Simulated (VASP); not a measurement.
**Ge: formation energy of Sn on the Ge site**

How easily does Sn on the Ge site form in Ge? The host is relaxed first, then a supercell is run with and without the defect.

Method: PBEsol; plane waves and PAW (Ge), in the first sound run; inputs show where later runs differ, in VASP 6.6.1.

## (1) The host crystal

It takes space group Fd-3m (No. 227, cubic). Conventional cell: a = 5.660 Å, b = 5.660 Å, c = 5.660 Å, α = 90.00°, β = 90.00°, γ = 90.00°. Nearest to Ge lie 4 Ge at 2.45 Å.

## (2) The host at zero pressure

The later steps need the crystal at this functional's own lattice; a raised cutoff keeps the stress reliable while the cell changes.

Input file INCAR:

```
SYSTEM = Ge
PREC = Accurate
ENCUT = 350
EDIFF = 1E-06
NELM = 120
ISMEAR = 0
SIGMA = 0.05
LREAL = .FALSE.
ALGO = Normal
GGA = PS
NBANDS = 10
LORBIT = 11
LWAVE = .FALSE.
LCHARG = .FALSE.
KPAR = 8
LASPH = .TRUE.
IBRION = 2
NSW = 40
ISIF = 3
EDIFFG = -0.02
POTIM = 0.4
```

Input file POSCAR:

```
Ge
1.0
    0.0000000000      2.8300000000      2.8300000000
    2.8300000000      0.0000000000      2.8300000000
    2.8300000000      2.8300000000      0.0000000000
Ge
2
Direct
    0.0000000000      0.0000000000      0.0000000000
    0.2500000000      0.2500000000      0.2500000000
```

Input file KPOINTS:

```
Automatic mesh
0
Gamma
6 6 6
0 0 0
```

The projector-augmented-wave data sets are Ge (PBE family, release 64).

Command:

```console
> mpirun -np 8 vasp_std
```

Output:

```text
[banner, memory and clock lines left out]
running    8 mpi-ranks, on    1 nodes
 distrk:  each k-point on    1 cores,    8 groups
 distr:  one band on    1 cores,    1 groups

 POSCAR found type information on POSCAR Ge
 POSCAR found :  1 types and       2 ions
|                                                                             |
|           W    W    AA    RRRRR   N    N  II  N    N   GGGG   !!!           |
|           W    W   A  A   R    R  NN   N  II  NN   N  G    G  !!!           |
|           W    W  A    A  R    R  N N  N  II  N N  N  G       !!!           |
|           W WW W  AAAAAA  RRRRR   N  N N  II  N  N N  G  GGG   !            |
|           WW  WW  A    A  R   R   N   NN  II  N   NN  G    G                |
|           W    W  A    A  R    R  N    N  II  N    N   GGGG   !!!           |
|                                                                             |
|     For optimal performance we recommend to set                             |
|       NCORE = 2 up to number-of-cores-per-socket                            |
|     NCORE specifies how many cores store one orbital (NPAR=cpu/NCORE).      |
|     This setting can greatly improve the performance of VASP for DFT.       |
|     The default, NCORE=1 might be grossly inefficient on modern             |
|     multi-core architectures or massively parallel machines. Do your        |
|     Unfortunately you need to use the default for GW and RPA                |
|     calculations (for HF NCORE is supported but not extensively tested      |
|     yet).                                                                   |
|                                                                             |

|                                                                             |
|               ----> ADVICE to this user running VASP <----                  |
|                                                                             |
|     You enforced a specific xc type in the INCAR file but a different       |
|     [... a line on the potential file left out ...]
|     I HOPE YOU KNOW WHAT YOU ARE DOING!                                     |
|                                                                             |

 LDA part: xc-table for (Slater+PW92), standard interpolation
 POSCAR, INCAR and KPOINTS ok, starting setup
 FFT: planning ... GRIDC
 FFT: planning ... GRID_SOFT
 FFT: planning ... GRID
 WAVECAR not read
 entering main loop
       N       E                     dE             d eps       ncg     rms          rms(c)
DAV:   1     0.901659897095E+01    0.90166E+01   -0.28447E+03   320   0.500E+02
DAV:   2    -0.929162476428E+01   -0.18308E+02   -0.17320E+02   438   0.773E+01
DAV:   3    -0.987491639904E+01   -0.58329E+00   -0.58198E+00   390   0.133E+01
DAV:   4    -0.987665812602E+01   -0.17417E-02   -0.17416E-02   378   0.829E-01
DAV:   5    -0.987666090543E+01   -0.27794E-05   -0.27795E-05   398   0.345E-02    0.313E+00
DAV:   6    -0.978956588591E+01    0.87095E-01   -0.35497E-02   348   0.894E-01    0.190E+00
DAV:   7    -0.974387729401E+01    0.45689E-01   -0.74665E-02   338   0.136E+00    0.120E-01
DAV:   8    -0.974442009696E+01   -0.54280E-03   -0.16800E-03   342   0.214E-01    0.284E-02
DAV:   9    -0.974448968833E+01   -0.69591E-04   -0.57749E-05   400   0.506E-02    0.190E-02
DAV:  10    -0.974449048127E+01   -0.79294E-06   -0.85832E-06   356   0.176E-02
   1 F= -.97444905E+01 E0= -.97442794E+01  d E =-.974449E+01
 curvature:   0.00 expect dE= 0.000E+00 dE for cont linesearch  0.000E+00
 trial: gam= 0.00000 g(F)=  0.176E-47 g(S)=  0.108E-01 ort = 0.000E+00 (trialstep = 0.100E+01)
 search vector abs. value=  0.108E-01
 bond charge predicted
       N       E                     dE             d eps       ncg     rms          rms(c)
DAV:   1    -0.975475030366E+01   -0.10261E-01   -0.15190E-01   336   0.179E+00    0.302E-01
DAV:   2    -0.975141076855E+01    0.33395E-02   -0.27480E-03   330   0.332E-01    0.169E-01
DAV:   3    -0.974972438105E+01    0.16864E-02   -0.34166E-03   334   0.258E-01    0.399E-02
DAV:   4    -0.974972678385E+01   -0.24028E-05   -0.31961E-05   342   0.373E-02    0.205E-02
DAV:   5    -0.974972677659E+01    0.72524E-08   -0.24503E-06   362   0.961E-03
   2 F= -.97497268E+01 E0= -.97494151E+01  d E =-.523630E-02
 trial-energy change:   -0.005236  1 .order   -0.005049   -0.010793    0.000696
 step:   0.9446(harm=  0.9394)  dis= 0.00000  next Energy=    -9.749746 (dE=-0.526E-02)
 reached required accuracy - stopping structural energy minimisation
```

Wall time 4 s (8 MPI ranks of AMD EPYC 7R43, shared host); peak memory 0.87 GiB.

Lines that name or quote the potential files are left out of all logs, and their timing lines are given in words.

OUTCAR, selected parts (step 2):

```text
ion  position               nearest neighbor table
   1  0.000  0.000  0.000-   2 2.45   2 2.45   2 2.45   2 2.45
   2  0.250  0.250  0.250-   1 2.45   1 2.45   1 2.45   1 2.45

  LATTYP: Found a face centered cubic cell.
 ALAT       =     5.6600000000

 Subroutine GETGRP returns: Found 48 space group operations
 (whereof 24 operations were pure point group operations)

The static configuration has the point symmetry T_d .
 The point group associated with its full space group is O_h .

 Found     16 irreducible k-points:

   k-points           NKPTS =     16   k-points in BZ     NKDIM =     16   number of bands    NBANDS=     10

   dimension x,y,z NGX =    24 NGY =   24 NGZ =   24
   dimension x,y,z NGXF=    48 NGYF=   48 NGZF=   48

   ENCUT  =  350.0 eV  25.72 Ry    5.07 a.u.   6.11  6.11  6.11*2*pi/ulx,y,z

   NELECT =       8.0000    total number of electrons

 k-points in reciprocal lattice and weights: Automatic mesh
   0.00000000  0.00000000  0.00000000       0.005
   0.16666667  0.00000000  0.00000000       0.037
   0.33333333  0.00000000  0.00000000       0.037
   0.50000000  0.00000000  0.00000000       0.019
   0.16666667  0.16666667  0.00000000       0.028
   0.33333333  0.16666667  0.00000000       0.111
   0.50000000  0.16666667  0.00000000       0.111
  -0.33333333  0.16666667  0.00000000       0.111
  -0.16666667  0.16666667  0.00000000       0.056
[...]
-0.33333333  0.33333333  0.16666667       0.111
  -0.33333333  0.50000000  0.16666667       0.056

 average (electrostatic) potential at core
       1 -33.0558       2 -33.0558

 E-fermi :   3.4348

 k-point     1 :       0.0000    0.0000    0.0000
  band No.  band energies     occupation
      1      -9.1722      2.00000
      2       3.2256      2.00000
      3       3.4320      1.06188
      4       3.4320      1.06188
      5       3.4320      1.06187
      6       5.9345      0.00000
      7       5.9345      0.00000
      8       5.9345      0.00000
      9       9.5760      0.00000
     10      12.6300      0.00000

 k-point     2 :       0.1667    0.0000    0.0000
  band No.  band energies     occupation
      1      -8.8442      2.00000
      2       0.2367      2.00000
      3       2.9205      2.00000
      4       2.9205      2.00000
      5       4.2526      0.00000
      6       6.6099      0.00000
      7       6.6099      0.00000
      8       7.4346      0.00000
      9      10.9860      0.00000
    ...

 k-point     3 :       0.3333    0.0000    0.0000
  band No.  band energies     occupation
      1      -7.9368      2.00000
      2      -2.6159      2.00000
      3       2.2886      2.00000
      4       2.2886      2.00000
      5       3.7063      0.00000
      6       7.1297      0.00000
      7       7.1297      0.00000
      8      10.2452      0.00000
      9      11.0198      0.00000
    ...

  Total       -0.0278409     -0.0278409     -0.0278409      0.0000000      0.0000000      0.0000000
  in kB       -0.9598284     -0.9598284     -0.9598284      0.0000000      0.0000000      0.0000000
  external PRESSURE =      -0.9598284 kB  Pullay stress =       0.0000000 kB

  energy-cutoff  :      350.00
  volume of cell :       46.47
      direct lattice vectors                 reciprocal lattice vectors
    -0.000000000  2.853580236  2.853580236    -0.175218483  0.175218483  0.175218483
     2.853580236  0.000000000  2.853580236     0.175218483 -0.175218483  0.175218483
     2.853580236  2.853580236  0.000000000     0.175218483  0.175218483 -0.175218483

 POSITION                                       TOTAL-FORCE (eV/Angst)
 -----------------------------------------------------------------------------------
      5.70716      5.70716      5.70716        -0.000000      0.000000     -0.000000
      1.42679      1.42679      1.42679         0.000000     -0.000000      0.000000
 -----------------------------------------------------------------------------------
    total drift:                               -0.000000      0.000000      0.000000

  FREE ENERGIE OF THE ION-ELECTRON SYSTEM (eV)
  ---------------------------------------------------
  free  energy   TOTEN  =        -9.7497267766 eV

  energy  without entropy=       -9.7491033483  energy(sigma->0) =       -9.74941506

 reached required accuracy - stopping structural energy minimisation

 total charge
# of ion       s       p       d       tot
------------------------------------------
    1        1.135   1.239   0.058   2.431
    2        1.135   1.239   0.058   2.431
--------------------------------------------------
tot          2.269   2.478   0.115   4.862

[... 3 further parts left out ...]
```

CONTCAR:

```
Ge
   1.00000000000000
    -0.0000000000000000    2.8535802363559410    2.8535802363559410
     2.8535802363559410    0.0000000000000000    2.8535802363559410
     2.8535802363559410    2.8535802363559410    0.0000000000000000
  Ge
     2
Direct
     1.0000000000000000    1.0000000000000000    1.0000000000000000
     0.2500000000000000    0.2500000000000000    0.2500000000000000
```

The k-mesh is coarse for a metal. The PAW data sets were made with PBE, which is usual practice but a small mismatch for other functionals. The data set Ge keeps the semicore shell frozen, which is cheaper and a little less accurate. The run keeps the 48 symmetry operations of its start, so it cannot find a distortion of lower symmetry.

The steps of the relaxation:

| step | energy less that of the first step (eV) | largest force (eV/Å) | pressure (GPa) | volume (Å³) |
| --- | --- | --- | --- | --- |
| 1 | 0.0000 | 0.0000 | 1.53 | 45.33 |
| 2 | -0.0052 | 0.0000 | -0.10 | 46.47 |

| conventional cell, symmetrised | before | after | change |
| --- | --- | --- | --- |
| a (Å) | 5.660 | 5.707 | +0.8 % |
| b (Å) | 5.660 | 5.707 | +0.8 % |
| c (Å) | 5.660 | 5.707 | +0.8 % |
| volume (Å³/atom) | 22.67 | 23.24 | +2.5 % |

The relaxed structure:

```xyz
2
Lattice="0.0000 2.8536 2.8536 2.8536 0.0000 2.8536 2.8536 2.8536 0.0000" Properties=species:S:1:pos:R:3 pbc="T T T"
Ge    0.0000    0.0000    0.0000
Ge    1.4268    1.4268    1.4268
```

This step gave:

```
electronic cycles                               : 15
electrons                                       : 8
free energy (TOTEN)                             : -9.750 eV
energy at zero smearing                         : -9.749 eV
Fermi energy                                    : 3.435 eV
labelled metallic, from the levels on this mesh : yes
```

The run ended after 2 ionic steps, 0.005 eV below its first step, once forces and stress met EDIFFG = -0.02.

Semilocal functionals make gaps too small and can close small ones, so a metal at this level may be a semiconductor in fact.

(Part 1 of 4 ends here.)

[Lines on the potential files, build, host, timing and source positions are cut from VASP's logs without a mark.]

[Logs are printed without paths, hosts, clocks, repeated set-up lines and the standing remarks that a program may print on its own settings, such as how far it seeks lower states.]

[Hosts, paths, dates, database ids (printed as entryN), source tags and the programs' standing remarks are cut or masked in the printed files.]

[In band tables of VASP the shares of atoms and orbitals are scaled to a sum of 1 inside the atoms' spheres.]

[Runs that stopped without an error message from VASP are left out.]
